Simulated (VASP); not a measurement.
These are PBE GGA, VASP's PBE PAW potentials (set 64) (plane waves; VASP 6.6.1) values and carry that method's errors.

Input for VASP

KPOINTS:
```
Automatic mesh
0
Gamma
4 4 4
0 0 0
```

**INCAR**
```
# general
SYSTEM   =  Rb2Te
PREC     =  Accurate
ENCUT    =  400   # plane-wave cut-off (eV)
LREAL    =  .False.   # projection in real space or not
LASPH    =  .True.

# electronic loop
EDIFF    =  1E-6   # SCF stop (eV)
NELM     =  100
ALGO     =  Normal   # blocked Davidson
LMAXMIX  =  4

# smearing
ISMEAR   =  0   # Gaussian
SIGMA    =  0.05   # width (eV)

# functional
GGA      =  PE

# output
LWAVE    =  .False.
LCHARG   =  .True.
```

POSCAR:
```
Rb2Te
1
    0.0000000000     4.2983951422     4.2983951422
    4.2983951422     0.0000000000     4.2983951422
    4.2983951422     4.2983951422     0.0000000000
Rb Te
2 1
Direct
  0.2500000000   0.2500000000   0.2500000000
  0.7500000000   0.7500000000   0.7500000000
  1.0000000000   0.0000000000   1.0000000000
```

POTCAR, in this order: Rb_sv Te (PBE.64 set). Program: vasp_std.

What VASP printed:

File OSZICAR:
```
       N       E                     dE             d eps       ncg     rms          rms(c)
DAV:   1     0.132928455119E+03    0.13293E+03   -0.87006E+03   256   0.963E+02
DAV:   2     0.256697858237E+01   -0.13036E+03   -0.12966E+03   312   0.210E+02
DAV:   3    -0.865773510117E+01   -0.11225E+02   -0.11207E+02   448   0.623E+01
DAV:   4    -0.884975976269E+01   -0.19202E+00   -0.19198E+00   344   0.817E+00
DAV:   5    -0.885845745329E+01   -0.86977E-02   -0.86976E-02   392   0.118E+00    0.378E+00
DAV:   6    -0.812622528650E+01    0.73223E+00   -0.14844E+00   280   0.442E+00    0.280E+00
DAV:   7    -0.800988426442E+01    0.11634E+00   -0.12485E+00   272   0.349E+00    0.166E+00
DAV:   8    -0.803185718384E+01   -0.21973E-01   -0.18474E-01   256   0.158E+00    0.321E-01
DAV:   9    -0.803408735382E+01   -0.22302E-02   -0.32810E-02   328   0.663E-01    0.276E-01
DAV:  10    -0.803578424193E+01   -0.16969E-02   -0.18581E-03   296   0.170E-01    0.132E-01
DAV:  11    -0.803894489126E+01   -0.31606E-02   -0.52791E-03   256   0.287E-01    0.338E-02
DAV:  12    -0.803901199636E+01   -0.67105E-04   -0.17262E-04   344   0.595E-02    0.172E-02
DAV:  13    -0.803917031834E+01   -0.15832E-03   -0.37449E-04   256   0.685E-02    0.206E-02
DAV:  14    -0.803917144118E+01   -0.11228E-05   -0.16040E-05   288   0.155E-02    0.554E-03
DAV:  15    -0.803917431365E+01   -0.28725E-05   -0.53606E-06   192   0.982E-03    0.914E-04
DAV:  16    -0.803917437442E+01   -0.60774E-07   -0.41121E-07   256   0.331E-03
   1 F= -.80391744E+01 E0= -.80391744E+01  d E =-.910135E-17
```

**OUTCAR**
```
------------------------ aborting loop because EDIFF is reached ----------------------------------------
  FORCE on cell =-STRESS in cart. coord.  units (eV):
  Direction    XX          YY          ZZ          XY          YZ          ZX
  --------------------------------------------------------------------------------------
  Total        0.0354027      0.0354027      0.0354027      0.0000000     -0.0000000      0.0000000
  in kB        0.3571071      0.3571071      0.3571071      0.0000000     -0.0000000      0.0000000
  external PRESSURE =       0.3571071 kB  Pullay stress =       0.0000000 kB
  volume of cell :      158.84
      direct lattice vectors                 reciprocal lattice vectors
     0.000000000  4.298395142  4.298395142    -0.116322484  0.116322484  0.116322484
     4.298395142  0.000000000  4.298395142     0.116322484 -0.116322484  0.116322484
     4.298395142  4.298395142  0.000000000     0.116322484  0.116322484 -0.116322484
  FREE ENERGIE OF THE ION-ELECTRON SYSTEM (eV)
  ---------------------------------------------------
  free  energy   TOTEN  =        -8.0391743744 eV

  energy  without entropy=       -8.0391743744  energy(sigma->0) =       -8.03917437
```
(Selected blocks of OUTCAR.)

The structure comes from a computed database's Rb2Te entry (Fm-3m); how it stands against other phases isn't given here. It was relaxed first.
